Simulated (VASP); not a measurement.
Level of theory: HSE06 screened hybrid, VASP's PBE PAW potentials (set 64) (plane waves; VASP).

A VASP calculation is set up with these files.

### KPOINTS
```
Automatic mesh
0
gamma
1 1 1
0 0 0
```

POSCAR:
```
Al35TiN35
1
    4.6932676572    -8.1289780179     0.0000000000
    4.6932676572     8.1289780179     0.0000000000
    0.0000000000     0.0000000000    10.0192026156
Al N Ti
35 35 1
Direct
  0.2216550038   0.1113224930   0.2501494595
  0.1107763038   0.2227029195   0.9995255860
  0.2210853255   0.1106587693   0.7494560962
  0.1200342944   0.2346883962   0.4983147431
  0.2233083924   0.4451473915   0.2572131151
  0.1108478039   0.5548370706   0.9992587336
  0.2201881205   0.4433736803   0.7472298900
  0.1200878864   0.5520106971   0.4980836938
  0.2217653237   0.7771966963   0.2500621224
  0.1110582495   0.8888391584   0.9999951144
  0.2211374896   0.7771312916   0.7491962194
  0.1080737708   0.8874381235   0.5001001426
  0.5549400796   0.1109878602   0.2507731625
  0.4437652141   0.2210753814   0.9991333818
  0.5552948112   0.1111134685   0.7487753162
  0.4422761126   0.2198356366   0.4989740961
  0.5552195528   0.4419267857   0.2473363803
  0.4431455151   0.5549730115   0.9977767526
  0.5558771236   0.4444850447   0.7513231535
  0.5552294312   0.7802925629   0.2473026705
  0.4437993959   0.8895090651   0.9989845486
  0.5557908189   0.7780478846   0.7512516818
  0.4423474390   0.8894318789   0.4989277428
  0.8903260101   0.1123168137   0.2520114308
  0.7777283023   0.2222100851   0.0004533656
  0.8881694165   0.1107838981   0.7493899902
  0.7794924582   0.2231003116   0.4991540329
  0.8903954366   0.4447493509   0.2518865185
  0.7782887019   0.5553040614   0.0002470365
  0.8883016117   0.4442123178   0.7493095747
  0.7765629352   0.5557665395   0.5005376806
  0.8884235307   0.7775948720   0.2496427557
  0.7782694769   0.8896508360   0.0002708470
  0.8878200615   0.7772186762   0.7500871174
  0.7765827144   0.8875178834   0.5006769392
  0.2202773491   0.1081406767   0.4409219234
  0.1112787423   0.2222347292   0.1903426209
  0.2216292448   0.1107693721   0.9408326137
  0.1090954600   0.2198293586   0.6927874460
  0.1112709782   0.5558810295   0.1901023883
  0.2204568263   0.4435208546   0.9407472995
  0.1092494739   0.5559001700   0.6926471964
  0.2202948233   0.7789235670   0.4408675467
  0.1107469544   0.8887218163   0.1907172842
  0.2217217731   0.7776367468   0.9406179095
  0.1098607226   0.8882752453   0.6914918033
  0.5556525327   0.1113209613   0.4419765457
  0.4429664770   0.2199158567   0.1891752729
  0.5559112466   0.1113645216   0.9401768087
  0.4436829867   0.2219878578   0.6913772533
  0.5608054179   0.4340978433   0.4350203557
  0.4465338344   0.5567341689   0.1901899886
  0.5559994552   0.4434956411   0.9426530439
  0.4439746195   0.5553788227   0.7028592021
  0.5608727357   0.7937185821   0.4349443038
  0.4430461512   0.8900977162   0.1890516466
  0.5559815764   0.7792928319   0.9425327920
  0.4437656101   0.8885754333   0.6912963547
  0.8917814018   0.1126865266   0.4427808101
  0.7774010654   0.2221033140   0.1920356798
  0.8883546527   0.1112703609   0.9411751524
  0.7772445309   0.2220218005   0.6910352188
  0.8917791069   0.4458057640   0.4426327172
  0.7789171759   0.5554356828   0.1906674107
  0.8883431399   0.4437589282   0.9410517180
  0.7773438570   0.5551488673   0.6923026515
  0.8877769411   0.7772947249   0.4406406851
  0.7788273723   0.8901349397   0.1906570382
  0.8886211138   0.7776407793   0.9414032964
  0.7773162629   0.8888559453   0.6924078734
  0.4415602735   0.5543306501   0.4970370565
```

INCAR:
```
AEXX  =  0.25
ALGO  =  Normal
EDIFF  =  1E-5
ENCUT  =  400
GGA  =  PE
HFSCREEN  =  0.2
ISIF  =  0
ISMEAR  =  0
ISPIN  =  2
ISYM  =  0
LASPH  =  .True.
LCHARG  =  .False.
LHFCALC  =  .True.
LMAXMIX  =  4
LORBIT  =  10
LREAL  =  Auto
LWAVE  =  .False.
MAGMOM  =  71*0.0423
NELECT  =  285.0
NELM  =  50
NELMIN  =  4
NUPDOWN  =  3
PREC  =  Normal
PRECFOCK  =  Fast
SIGMA  =  0.05
SYSTEM  =  Al35TiN35
```

POTCAR, in this order: Al N Ti (PBE.64 set). Program: vasp_gam. Read from the step before: WAVECAR.

The resulting files:

**OUTCAR**
```
 ion  position               nearest neighbor table
   1  0.222  0.111  0.250-  37 1.90  48 1.90  44 1.90  36 1.91  16 3.07   4 3.09  10 3.09   2 3.09
                            12 3.10  14 3.10  24 3.11  17 3.12   5 3.13  13 3.13  32 3.13   9 3.14
   2  0.111  0.223  1.000-  41 1.89  61 1.90  38 1.90  37 1.91   3 3.09  26 3.09   1 3.09   7 3.10
                            24 3.10   6 3.12  18 3.12  33 3.12  25 3.12  14 3.13  10 3.14   5 3.15
   3  0.221  0.111  0.749-  39 1.89  46 1.90  50 1.90  38 1.92  16 3.09  12 3.09  14 3.09   2 3.09
                            10 3.09   4 3.11  26 3.13   7 3.13  34 3.13  11 3.13  15 3.13  19 3.14
   4  0.120  0.235  0.498-  36 1.94  59 1.94  39 1.95   5 2.96   8 2.98  71 3.01   7 3.02   1 3.09
                            24 3.10  16 3.10   3 3.11  27 3.14  26 3.14  12 3.20  35 3.24
   5  0.223  0.445  0.257-  40 1.93  37 1.93  52 1.93   8 2.96   4 2.96  71 2.99  28 3.12   9 3.12
                            24 3.13   1 3.13  17 3.13  20 3.13   2 3.15   6 3.15  18 3.15
   6  0.111  0.555  0.999-  41 1.89  65 1.90  45 1.90  40 1.91  11 3.09  30 3.09   9 3.10   7 3.10
                            28 3.10   2 3.12  18 3.12  29 3.12  25 3.12  21 3.13  10 3.13   5 3.15
   7  0.220  0.443  0.747-  54 1.87  42 1.90  39 1.90  41 1.94   4 3.02   8 3.02  71 3.09  18 3.10
                             6 3.10   2 3.10  26 3.12  30 3.12   3 3.13  11 3.13  19 3.15  22 3.15
   8  0.120  0.552  0.498-  43 1.94  63 1.94  42 1.95   5 2.96   4 2.98  71 3.01   7 3.02   9 3.09
                            28 3.09  23 3.10  11 3.11  27 3.14  30 3.15  12 3.21  31 3.24
   9  0.222  0.777  0.250-  40 1.90  56 1.90  44 1.90  43 1.91  23 3.07   8 3.09  10 3.09   6 3.10
                            21 3.10  12 3.10  28 3.12  20 3.12   5 3.12  13 3.13  32 3.13   1 3.14
  10  0.111  0.889  1.000-  38 1.90  45 1.90  69 1.90  44 1.91  32 3.09   9 3.09   3 3.09   1 3.09
                            34 3.09  11 3.09  21 3.12  14 3.12  29 3.13  33 3.13   6 3.13   2 3.14
  11  0.221  0.777  0.749-  42 1.89  46 1.90  58 1.90  45 1.92  23 3.09  12 3.09  21 3.09   6 3.09
                            10 3.09   8 3.11  30 3.12   7 3.13  34 3.13   3 3.13  15 3.14  22 3.14
  12  0.108  0.887  0.500-  67 1.89  36 1.89  43 1.89  46 1.92  34 3.08  32 3.08  11 3.09   3 3.09
                             1 3.10   9 3.10  35 3.11  31 3.11  23 3.13  16 3.13   4 3.20   8 3.21
  13  0.555  0.111  0.251-  48 1.90  56 1.90  60 1.90  47 1.92  23 3.07  16 3.07  27 3.09  25 3.09
                            14 3.10  21 3.10  17 3.11  20 3.11   1 3.13   9 3.13  28 3.14  24 3.14
  14  0.444  0.221  0.999-  53 1.89  49 1.90  38 1.90  48 1.90  17 3.07  19 3.08  15 3.09   3 3.09
                             1 3.10  13 3.10  21 3.11  10 3.12  25 3.13   2 3.13  18 3.14  29 3.14
  15  0.555  0.111  0.749-  62 1.89  50 1.90  58 1.90  49 1.92  16 3.08  23 3.08  21 3.09  14 3.09
                            27 3.09  25 3.10  26 3.13  30 3.13  19 3.13  22 3.13   3 3.13  11 3.14
  16  0.442  0.220  0.499-  51 1.86  47 1.89  36 1.90  50 1.93  13 3.07   1 3.07  15 3.08   3 3.09
                             4 3.10  17 3.10  23 3.10  19 3.12  12 3.13  71 3.14  31 3.15  27 3.15
  17  0.555  0.442  0.247-  51 1.88  48 1.90  52 1.91  64 1.91  14 3.07  29 3.07  18 3.10  16 3.10
                            71 3.10  13 3.11  31 3.11   1 3.12   5 3.13  28 3.13  32 3.14  20 3.18
  18  0.443  0.555  0.998-  41 1.90  53 1.91  57 1.91  52 1.93  22 3.06  19 3.06   7 3.10  17 3.10
                            20 3.10   6 3.12   2 3.12  14 3.14  21 3.14  33 3.14  29 3.14   5 3.15
  19  0.556  0.444  0.751-  54 1.88  66 1.89  50 1.91  53 1.92  18 3.06  14 3.08  29 3.08  31 3.09
                            16 3.12  34 3.12  30 3.12  15 3.13  22 3.13  71 3.13   3 3.14   7 3.15
  20  0.555  0.780  0.247-  55 1.88  56 1.90  68 1.90  52 1.91  21 3.07  33 3.07  18 3.10  23 3.10
...
```

**OSZICAR**
```
       N       E                     dE             d eps       ncg     rms          rms(c)
DAV:   1    -0.606614432105E+03   -0.60661E+03   -0.17892E+01   936   0.925E+00    0.488E+01
DAV:   2    -0.606726957164E+03   -0.11253E+00   -0.52668E-01   920   0.192E+00    0.335E+01
DAV:   3    -0.606722722833E+03    0.42343E-02   -0.39481E-02   912   0.498E-01    0.208E+01
DAV:   4    -0.606712491726E+03    0.10231E-01   -0.18868E-02  1000   0.429E-01    0.125E+01
DAV:   5    -0.606712130457E+03    0.36127E-03   -0.51056E-03   936   0.178E-01    0.743E+00
DAV:   6    -0.606710991029E+03    0.11394E-02   -0.23142E-03   944   0.168E-01    0.437E+00
DAV:   7    -0.606710885236E+03    0.10579E-03   -0.85557E-04   892   0.717E-02    0.250E+00
DAV:   8    -0.606710792608E+03    0.92627E-04   -0.25250E-04   984   0.513E-02    0.145E+00
DAV:   9    -0.606710783118E+03    0.94902E-05   -0.52274E-05   752   0.220E-02
   1 F= -.60671078E+03 E0= -.60671078E+03  d E =-.556470E-14  mag=     3.0000
```

File OUTCAR:
```
------------------------ aborting loop because EDIFF is reached ----------------------------------------
  volume of cell :      764.49
      direct lattice vectors                 reciprocal lattice vectors
     4.693267657 -8.128978018  0.000000000     0.106535582 -0.061508347  0.000000000
     4.693267657  8.128978018  0.000000000     0.106535582  0.061508347  0.000000000
     0.000000000  0.000000000 10.019202616     0.000000000  0.000000000  0.099808342
  FREE ENERGIE OF THE ION-ELECTRON SYSTEM (eV)
  ---------------------------------------------------
  free  energy   TOTEN  =      -606.7107831182 eV

  energy  without entropy=     -606.7107831182  energy(sigma->0) =     -606.71078312

  exchange ACFDT corr.  =         0.00000000  see jH, gK, PRB 81, 115126

 total charge

# of ion       s       p       d       tot
------------------------------------------
    1        0.413   0.448   0.000   0.861
    2        0.414   0.450   0.000   0.863
    3        0.414   0.451   0.000   0.865
    4        0.427   0.406   0.000   0.833
    5        0.423   0.415   0.000   0.838
    6        0.414   0.450   0.000   0.863
    7        0.410   0.452   0.000   0.862
    8        0.427   0.406   0.000   0.833
    9        0.413   0.448   0.000   0.861
   10        0.413   0.450   0.000   0.863
   11        0.414   0.451   0.000   0.865
   12        0.419   0.455   0.000   0.874
   13        0.413   0.448   0.000   0.861
   14        0.414   0.453   0.000   0.868
   15        0.413   0.451   0.000   0.864
   16        0.416   0.457   0.000   0.873
   17        0.412   0.451   0.000   0.863
   18        0.412   0.442   0.000   0.854
   19        0.413   0.453   0.000   0.866
   20        0.412   0.451   0.000   0.864
   21        0.414   0.453   0.000   0.868
   22        0.413   0.453   0.000   0.867
   23        0.416   0.457   0.000   0.873
   24        0.412   0.447   0.000   0.859
   25        0.413   0.449   0.000   0.862
   26        0.415   0.453   0.000   0.868
   27        0.412   0.446   0.000   0.858
   28        0.412   0.447   0.000   0.859
   29        0.414   0.452   0.000   0.865
   30        0.415   0.453   0.000   0.868
   31        0.415   0.448   0.000   0.863
   32        0.413   0.448   0.000   0.861
   33        0.414   0.452   0.000   0.865
   34        0.414   0.450   0.000   0.864
   35        0.415   0.448   0.000   0.863
   36        1.235   2.583   0.000   3.818
   37        1.233   2.586   0.000   3.819
   38        1.229   2.597   0.000   3.827
   39        1.235   2.591   0.000   3.825
   40        1.233   2.586   0.000   3.818
   41        1.229   2.599   0.000   3.829
   42        1.235   2.590   0.000   3.825
   43        1.235   2.583   0.000   3.818
   44        1.229   2.597   0.000   3.826
   45        1.229   2.597   0.000   3.827
   46        1.229   2.599   0.000   3.829
   47        1.231   2.598   0.000   3.829
   48        1.229   2.603   0.000   3.833
   49        1.229   2.599   0.000   3.828
   50        1.229   2.594   0.000   3.822
   51        1.242   2.582   0.000   3.824
   52        1.234   2.574   0.000   3.808
   53        1.229   2.599   0.000   3.829
   54        1.237   2.586   0.000   3.823
   55        1.242   2.582   0.000   3.824
   56        1.229   2.603   0.000   3.832
   57        1.229   2.599   0.000   3.829
   58        1.228   2.594   0.000   3.822
   59        1.235   2.572   0.000   3.807
   60        1.228   2.593   0.000   3.821
   61        1.229   2.599   0.000   3.828
   62        1.229   2.600   0.000   3.828
   63        1.235   2.572   0.000   3.807
   64        1.229   2.597   0.000   3.827
   65        1.229   2.599   0.000   3.828
   66        1.229   2.600   0.000   3.829
   67        1.230   2.601   0.000   3.831
   68        1.229   2.598   0.000   3.827
   69        1.229   2.598   0.000   3.826
   70        1.229   2.600   0.000   3.829
   71        0.489   0.682   2.651   3.822
--------------------------------------------------
tot         58.100 107.081   2.651 167.832

 magnetization (x)

# of ion       s       p       d       tot
------------------------------------------
    1       -0.000  -0.000   0.000  -0.001
    2        0.001   0.001   0.000   0.002
    3        0.000   0.001   0.000   0.001
    4        0.016   0.027   0.000   0.043
    5        0.021   0.030   0.000   0.051
    6        0.001   0.001   0.000   0.002
    7        0.001   0.003   0.000   0.005
    8        0.016   0.027   0.000   0.042
    9       -0.000  -0.000   0.000  -0.001
   10       -0.000   0.000   0.000   0.000
   11        0.000   0.001   0.000   0.001
   12       -0.000   0.004   0.000   0.004
   13        0.000   0.000   0.000   0.000
   14        0.000   0.000   0.000   0.000
...
```
(Selected blocks of OUTCAR.)

The cell is charged, with a uniform compensating background. The supercell is sampled at Γ alone, which is coarse: total energies, pressure and levels can be off, energies of defects by several tenths of an eV.

The cell is a supercell with a defect, built from AlN (wurtzite): Ti_Al-vac_N, charge -1. The cell's shape comes from a PBE relaxation.
